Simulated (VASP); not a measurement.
# LaZn (Pm-3m) in VASP: a series of runs

LaZn is run at these levels: PBEsol; tasks: single point.

Program: VASP 6.6.1. These are calculated values, not measurements. Logs are shortened: lines on timing, memory, paths and dates and some standing lists are left out, and cuts for length are marked.

### 1 The cell of the first run

Symmetry: Pm-3m, No. 221, cubic system. The conventional cell has a = 3.718 Å, b = 3.718 Å, c = 3.718 Å, α = 90.00°, β = 90.00°, γ = 90.00°. La (site symmetry m-3m) has 8 Zn at 3.22 Å and 6 La at 3.72 Å within 4.2 Å. Within 4.2 Å of Zn (site symmetry m-3m) lie 8 La at 3.22 Å and 6 Zn at 3.72 Å.

### 2 Single point, PBEsol (25.70 Å³/atom)

Input file INCAR:

```
SYSTEM = LaZn
PREC = Accurate ; ENCUT = 520
EDIFF = 1E-6 ; ISMEAR = 0
SIGMA = 0.05 ; LREAL = .False.
LASPH = .True. ; NELM = 80
ALGO = Normal ; ISIF = 2
LWAVE = .False. ; LCHARG = .True.
GGA = PS ; LELF = .True.
LVHAR = .True. ; NBANDS = 18
```

Input file KPOINTS:

```
regular mesh
0
Gamma
  8 8 8
  0 0 0
```

Input file POSCAR:

```
LaZn
1.0
    3.7179562320      0.0000000000      0.0000000000
    0.0000000000      3.7179562320      0.0000000000
    0.0000000000      0.0000000000      3.7179562320
La Zn
1 1
Direct
    0.0000000000      0.0000000000      0.0000000000
    0.5000000000      0.5000000000      0.5000000000
```

Potentials or basis: VASP PAW PBE potentials, release 64 (La, Zn).

On the command line:

```sh
$ cat potpaw_PBE.64/La/POTCAR potpaw_PBE.64/Zn/POTCAR > POTCAR
$ mpirun -np 1 vasp_std > vasp.out
```

OUTCAR:

```text
SYSTEM = LaZn
   PREC = Accurate
   ENCUT = 520
   EDIFF = 1E-6
   ISMEAR = 0
   LREAL = .False.
   LASPH = .True.
   NELM = 80
   ISIF = 2
   GGA = PS

 ion  position               nearest neighbor table
   1  0.000  0.000  0.000-   2 3.22   2 3.22   2 3.22   2 3.22   2 3.22   2 3.22   2 3.22   2 3.22

   2  0.500  0.500  0.500-   1 3.22   1 3.22   1 3.22   1 3.22   1 3.22   1 3.22   1 3.22   1 3.22

  LATTYP: Found a simple cubic cell.
 ALAT       =     3.7179562320

  Lattice vectors:

 A1 = (   3.7179562320,   0.0000000000,   0.0000000000)
 A2 = (   0.0000000000,   3.7179562320,   0.0000000000)
 A3 = (   0.0000000000,   0.0000000000,   3.7179562320)

Analysis of symmetry for initial positions (statically):
=====================================================================
 Subroutine PRICEL returns:
 Original cell was already a primitive cell.

 Routine SETGRP: Setting up the symmetry group for a
 simple cubic supercell.

 Subroutine GETGRP returns: Found 48 space group operations
 (whereof 48 operations were pure point group operations)
 out of a pool of 48 trial point group operations.

The static configuration has the point symmetry O_h .

Analysis of symmetry for dynamics (positions and initial velocities):
=====================================================================
 Subroutine PRICEL returns:
 Original cell was already a primitive cell.

 Routine SETGRP: Setting up the symmetry group for a
 simple cubic supercell.

 Subroutine GETGRP returns: Found 48 space group operations
 (whereof 48 operations were pure point group operations)
 out of a pool of 48 trial point group operations.

The dynamic configuration has the point symmetry O_h .

 Subroutine INISYM returns: Found 48 space group operations
 (whereof 48 operations are pure point group operations),
 and found     1 'primitive' translations

----------------------------------------------------------------------------------------

                                     Primitive cell

  volume of cell :      51.3940

  direct lattice vectors                    reciprocal lattice vectors
     3.717956232  0.000000000  0.000000000     0.268964974  0.000000000  0.000000000
     0.000000000  3.717956232  0.000000000     0.000000000  0.268964974  0.000000000
     0.000000000  0.000000000  3.717956232     0.000000000  0.000000000  0.268964974

  length of vectors
     3.717956232  3.717956232  3.717956232     0.268964974  0.268964974  0.268964974

  position of ions in fractional coordinates (direct lattice)
     0.000000000  0.000000000  0.000000000
     0.500000000  0.500000000  0.500000000

  ion indices of the primitive-cell ions
   primitive index   ion index
                 1           1
                 2           2

----------------------------------------------------------------------------------------

 KPOINTS: regular mesh

Automatic generation of k-mesh.
 Grid dimensions read from file:
 generate k-points for:    8    8    8

 Generating k-lattice:

  Cartesian coordinates                     Fractional coordinates (reciprocal lattice)
     0.033620622  0.000000000  0.000000000     0.125000000  0.000000000  0.000000000
     0.000000000  0.033620622  0.000000000     0.000000000  0.125000000  0.000000000
     0.000000000  0.000000000  0.033620622     0.000000000  0.000000000  0.125000000

  Length of vectors
     0.033620622  0.033620622  0.033620622

  Shift w.r.t. Gamma in fractional coordinates (k-lattice)
     0.000000000  0.000000000  0.000000000

 Subroutine IBZKPT returns following result:
 ===========================================

 Found     35 irreducible k-points:

 Following reciprocal coordinates:
            Coordinates               Weight
  0.000000  0.000000  0.000000      1.000000
  0.125000  0.000000  0.000000      6.000000
  0.250000  0.000000  0.000000      6.000000
  0.375000  0.000000  0.000000      6.000000
  0.500000  0.000000  0.000000      3.000000
  0.125000  0.125000  0.000000     12.000000
[... 16 lines left out ...]
  0.375000  0.375000  0.125000     24.000000
  0.500000  0.375000  0.125000     24.000000
 [... further k-points ...]
   k-points           NKPTS =     35   k-points in BZ     NKDIM =     35   number of bands    NBANDS=     18
   number of dos      NEDOS =    301   number of ions     NIONS =      2
   total plane-waves  NPLWV =  21952
   dimension x,y,z NGX =    28 NGY =   28 NGZ =   28
   dimension x,y,z NGXF=    56 NGYF=   56 NGZF=   56
   ions per type =               1   1
   NGX,Y,Z   is equivalent  to a cutoff of  12.52, 12.52, 12.52 a.u.
   NGXF,Y,Z  is equivalent  to a cutoff of  25.04, 25.04, 25.04 a.u.
 SYSTEM =  LaZn
   PREC   = accura    normal or accurate (medium, high low for compatibility)
   ISTART =      0    job   : 0-new  1-cont  2-samecut
   ICHARG =      2    charge: 1-file 2-atom 10-const
   ISPIN  =      1    spin polarized calculation?
   LNONCOLLINEAR =      F non collinear calculations
   LSORBIT =      F    spin-orbit coupling
   LASPH  =      T    aspherical Exc in radial PAW
   ENCUT  =  520.0 eV  38.22 Ry    6.18 a.u.   6.91  6.91  6.91*2*pi/ulx,y,z
   NELM   =     80;   NELMIN=  2; NELMDL= -5     # of ELM steps
   EDIFF  = 0.1E-05   stopping-criterion for ELM
   LREAL  =      F    real-space projection
[... 7 lines left out ...]
   TEBEG  =    0.0;   TEEND  =   0.0 temperature during run
   PSTRESS=    0.0 pullay stress
   NELECT =      23.0000    total number of electrons
   NUPDOWN=      -1.0000    fix difference up-down
   EMIN   =  10.00;   EMAX   =-10.00  energy-range for DOS
   EFERMI =   0.00;   METHOD = LEGACY
   ISMEAR =     0;   SIGMA  =   0.05  broadening in eV -4-tet -1-fermi 0-gaus
   EFERMI_NEDOS =   21; number of points for ismear=-14 and -15
   IALGO  =     38    algorithm
   IMIX   =      4    mixing-type and parameters
     AMIX     =   0.40;   BMIX     =  1.00
     AMIX_MAG =   1.60;   BMIX_MAG =  1.00
  volume/ion in A,a.u.               =      25.70       173.41
  Fermi-wavevector in a.u.,A,eV,Ry     =   1.252218  2.366348 21.334604  1.568049
  Thomas-Fermi vector in A             =   2.386128
   LORBIT       =      0    0 simple, 1 ext, 2 COOP (PROOUT), +10 PAW based schemes
   GGA     = PS    functional components
   LHFCALC =     F    Hartree Fock is set to
   AEXX    =    0.0000 exact exchange contribution
   IVDW    =     0    specifies the selected vdW correction
   LEPSILON=     F    determine dielectric tensor
   LRPA    =     F    only Hartree local field effects (RPA)
 non-spin polarized calculation
 Gauss-broadening in eV      SIGMA  =   0.05
  energy-cutoff  :      520.00
  volume of cell :       51.39
 maximum number of plane-waves:      1406
 NGX is ok and might be reduce to    28
   NGX = 13   NGY = 13   NGZ = 13

 number of electron      23.0000034 magnetization

 Free energy of the ion-electron system (eV)
  ---------------------------------------------------
  ext. energy  EPLUGINS =         0.00000000
  ---------------------------------------------------
  free energy    TOTEN  =        -7.47376193 eV

  energy without entropy =       -7.46834732  energy(sigma->0) =       -7.47105462

 E-fermi :   6.3114     XC(G=0): -10.3746

 val. band max:        6.2994765028   @ k =   0.3750   0.0000   0.0000
 cond. band min:       6.3378879596   @ k =   0.2500   0.1250   0.1250
 fundamental gap:      0.0384114568
 Fermi energy:         6.3114385817

 k-point     1 :       0.0000    0.0000    0.0000
  band No.  band energies     occupation
      1     -26.4077      2.00000
      2      -9.7320      2.00000
      3      -9.7320      2.00000
      4      -9.7320      2.00000
      5      -0.7313      2.00000
      6      -0.7313      2.00000
[... 10 lines left out ...]
     17       8.3455      0.00000
     18       8.3455      0.00000

 k-point     2 :       0.1250    0.0000    0.0000
  band No.  band energies     occupation
      1     -26.3967      2.00000
      2      -9.8793      2.00000
      3      -9.7200      2.00000
      4      -9.7200      2.00000
      5      -0.7237      2.00000
      6      -0.7012      2.00000
[... 10 lines left out ...]
     17       8.3549      0.00000
     18       8.3549      0.00000

 k-point     3 :       0.2500    0.0000    0.0000
  band No.  band energies     occupation
      1     -26.3697      2.00000
      2     -10.2134      2.00000
      3      -9.6910      2.00000
      4      -9.6910      2.00000
      5      -0.7054      2.00000
      6      -0.6314      2.00000
[... 10 lines left out ...]
     17       8.3825      0.00000
     18       8.3855      0.00000

 k-point     4 :       0.3750    0.0000    0.0000
  band No.  band energies     occupation
      1     -26.3425      2.00000
      2     -10.5219      2.00000
      3      -9.6617      2.00000
      4      -9.6617      2.00000
      5      -0.6870      2.00000
      6      -0.5767      2.00000
[... 10 lines left out ...]
     17       8.4114      0.00000
     18       8.4287      0.00000

 k-point     5 :       0.5000    0.0000    0.0000
  band No.  band energies     occupation
      1     -26.3311      2.00000
      2     -10.6434      2.00000
      3      -9.6495      2.00000
      4      -9.6495      2.00000
      5      -0.6794      2.00000
      6      -0.5754      2.00000
[... 10 lines left out ...]
     17       8.4225      0.00000
     18       8.5460      0.00000

 k-point     6 :       0.1250    0.1250    0.0000
  band No.  band energies     occupation
      1     -26.3857      2.00000
      2      -9.8803      2.00000
      3      -9.8494      2.00000
      4      -9.7079      2.00000
      5      -0.7070      2.00000
      6      -0.6838      2.00000
[... 307 lines left out ...]
 k-point    21 :       0.3750    0.2500    0.1250
  band No.  band energies     occupation
      1     -26.2957      2.00000
      2     -10.4215      2.00000
      3     -10.0811      2.00000
      4      -9.7456      2.00000
      5      -0.6519      2.00000
      6      -0.6378      2.00000
[... 10 lines left out ...]
     17       8.5090      0.00000
     18       8.5625      0.00000

 k-point    22 :       0.5000    0.2500    0.1250
  band No.  band energies     occupation
      1     -26.2847      2.00000
      2     -10.5359      2.00000
      3     -10.0622      2.00000
      4      -9.7312      2.00000
      5      -0.6621      2.00000
      6      -0.6382      2.00000
[... 10 lines left out ...]
     17       8.5392      0.00000
     18       8.5595      0.00000

 k-point    23 :       0.3750    0.3750    0.1250
  band No.  band energies     occupation
      1     -26.2698      2.00000
      2     -10.3759      2.00000
      3     -10.3519      2.00000
      4      -9.7113      2.00000
      5      -0.6719      2.00000
      6      -0.6410      2.00000
[... 10 lines left out ...]
     17       8.5689      0.00000
     18       8.6238      0.00000

 k-point    24 :       0.5000    0.3750    0.1250
  band No.  band energies     occupation
      1     -26.2589      2.00000
      2     -10.4758      2.00000
      3     -10.3401      2.00000
      4      -9.6969      2.00000
      5      -0.6813      2.00000
      6      -0.6477      2.00000
[... 10 lines left out ...]
     17       8.6078      0.00000
     18       8.6482      0.00000

 [... further k-points ...]

------------------------ aborting loop because EDIFF is reached ----------------------------------------

  FORCE on cell =-STRESS in cart. coord.  units (eV):
  Direction    XX          YY          ZZ          XY          YZ          ZX
  --------------------------------------------------------------------------------------
  -------------------------------------------------------------------------------------
  Total       -0.3394785     -0.3394785     -0.3394785     -0.0000000     -0.0000000      0.0000000
  in kB      -10.5830300    -10.5830300    -10.5830300     -0.0000000     -0.0000000      0.0000000
  external PRESSURE =     -10.5830300 kB  Pullay stress =       0.0000000 kB

 VOLUME and BASIS-vectors are now :
 -----------------------------------------------------------------------------
  energy-cutoff  :      520.00
  volume of cell :       51.39
      direct lattice vectors                 reciprocal lattice vectors
     3.717956232  0.000000000  0.000000000     0.268964974  0.000000000  0.000000000
     0.000000000  3.717956232  0.000000000     0.000000000  0.268964974  0.000000000
     0.000000000  0.000000000  3.717956232     0.000000000  0.000000000  0.268964974

 POSITION                                       TOTAL-FORCE (eV/Angst)
 -----------------------------------------------------------------------------------
      0.00000      0.00000      0.00000         0.000000      0.000000      0.000000
      1.85898      1.85898      1.85898         0.000000      0.000000      0.000000
 -----------------------------------------------------------------------------------
    total drift:                                0.000000      0.000000      0.000000

  FREE ENERGIE OF THE ION-ELECTRON SYSTEM (eV)
  ---------------------------------------------------
  free  energy   TOTEN  =        -7.4737619251 eV

  energy  without entropy=       -7.4683473232  energy(sigma->0) =       -7.47105462
```

Wall time 20 s (1 thread of Intel Xeon 6975P-C (Granite Rapids), shared host); peak memory 0.19 GiB.

What came out:

```yaml
Free_energy: -7.4738 eV
Pressure: -1.1 GPa
Band_gap_on_the_k_mesh: zero (an odd number of electrons rules out a gap without spin polarisation)
```

Caveat: the PAW data sets were made with another functional, which shifts forces and pressure a little; spin-orbit coupling is left out, which moves the levels of the heavy elements.

### 3 Single point, PBEsol (26.16 Å³/atom)

This run uses another cell than the first one, of 26.16 Å³/atom.

Input file INCAR:

```
PREC = Accurate
ENCUT = 520
EDIFF = 1E-7
ISMEAR = 0
SIGMA = 0.05
LREAL = False
LASPH = True
NELM = 60
ALGO = Fast
ISIF = 2
LWAVE = False
LCHARG = True
GGA = PS
LELF = True
LVHAR = True
NBANDS = 18
```

Input file KPOINTS:

```
Automatic mesh
0
Gamma
  8 8 8
```

Input file POSCAR:

```
LaZn
1.0
    3.7402958505      0.0000000000      0.0000000000
    0.0000000000      3.7402958505      0.0000000000
    0.0000000000      0.0000000000      3.7402958505
La Zn
1 1
Direct
    0.0000000000      0.0000000000      0.0000000000
    0.5000000000      0.5000000000      0.5000000000
```

Potentials or basis: VASP PAW PBE potentials, release 64 (La, Zn).

On the command line:

```sh
$ cat potpaw_PBE.64/La/POTCAR potpaw_PBE.64/Zn/POTCAR > POTCAR
$ mpirun -np 1 vasp_std > vasp.out
```

It took 45 s on 1 thread of Intel Xeon 6975P-C (Granite Rapids), shared host; peak memory 0.19 GiB.

The run converged. Its results:

```yaml
Free_energy: -7.4655 eV
Pressure: -1.7 GPa
Band_gap_on_the_k_mesh: zero (an odd number of electrons rules out a gap without spin polarisation)
```

Levels at points of the mesh, in eV from the Fermi level:
```
           k point  band 8  band 9  band 10  band 11  band 12  band 13  band 14  band 15  band 16  band 17
(0.00, 0.00, 0.00)   -6.87   -6.87    -6.06    -0.41    -0.41     1.83     1.83     1.83     1.99     1.99
(0.50, 0.00, 0.00)   -6.86   -6.83    -3.29    -2.57     0.09     1.17     1.17     1.68     1.90     2.16
(0.50, 0.50, 0.00)   -6.94   -6.76    -4.23     0.33     0.52     0.52     1.80     1.96     1.96     2.37
(0.50, 0.50, 0.50)   -6.75   -6.75    -2.11    -2.11    -2.11    -1.58     2.01     2.01     2.01     2.28
```

Caveat: the PAW data sets were made with another functional, which shifts forces and pressure a little; spin-orbit coupling is left out, which moves the levels of the heavy elements.

### 4 Single point, PBEsol (26.20 Å³/atom)

This run uses another cell than the first one, of 26.20 Å³/atom.

Input file INCAR:

```
PREC = Accurate
ENCUT = 520
EDIFF = 1E-6
ISMEAR = 0
SIGMA = 0.05
LREAL = False
LASPH = True
NELM = 100
ALGO = Normal
ISIF = 2
LWAVE = False
LCHARG = False
GGA = PS
NBANDS = 18
```

KPOINTS is that of step 3.

Input file POSCAR:

```
LaZn
1.0
    3.7420994815      0.0000000000      0.0000000000
    0.0000000000      3.7420994815      0.0000000000
    0.0000000000      0.0000000000      3.7420994815
La Zn
1 1
Direct
    0.0000000000      0.0000000000      0.0000000000
    0.5000000000      0.5000000000      0.5000000000
```

On the command line:

```sh
$ cat potpaw_PBE.64/La/POTCAR potpaw_PBE.64/Zn/POTCAR > POTCAR
$ mpirun -np 1 vasp_std > vasp.out
```

Run time: 16 s. Hardware: 1 thread of Intel Xeon 6975P-C (Granite Rapids), shared host; peak memory 0.19 GiB.

Results (log left out):

```
Free energy            : -7.4646 eV
Pressure               : -2.0 GPa
Band gap on the k mesh : zero (an odd number of electrons rules out a gap without spin polarisation)
```

Levels at points of the mesh, in eV from the Fermi level:
```csv
k point,band 9,band 10,band 11,band 12,band 13,band 14,band 15,band 16
"(0.00, 0.00, 0.00)",-6.87,-6.05,-0.41,-0.41,1.82,1.82,1.82,1.98
"(0.50, 0.00, 0.00)",-6.83,-3.29,-2.56,0.09,1.17,1.17,1.68,1.90
"(0.50, 0.50, 0.00)",-6.75,-4.22,0.33,0.52,0.52,1.80,1.95,1.95
"(0.50, 0.50, 0.50)",-6.75,-2.10,-2.10,-2.10,-1.58,2.01,2.01,2.01
```

Caveat: the PAW data sets were made with another functional, which shifts forces and pressure a little; spin-orbit coupling is left out, which moves the levels of the heavy elements.

(Continued in part 2 of 2.)

The gap in the log of VASP goes by the Fermi energy; the results here count the filled bands.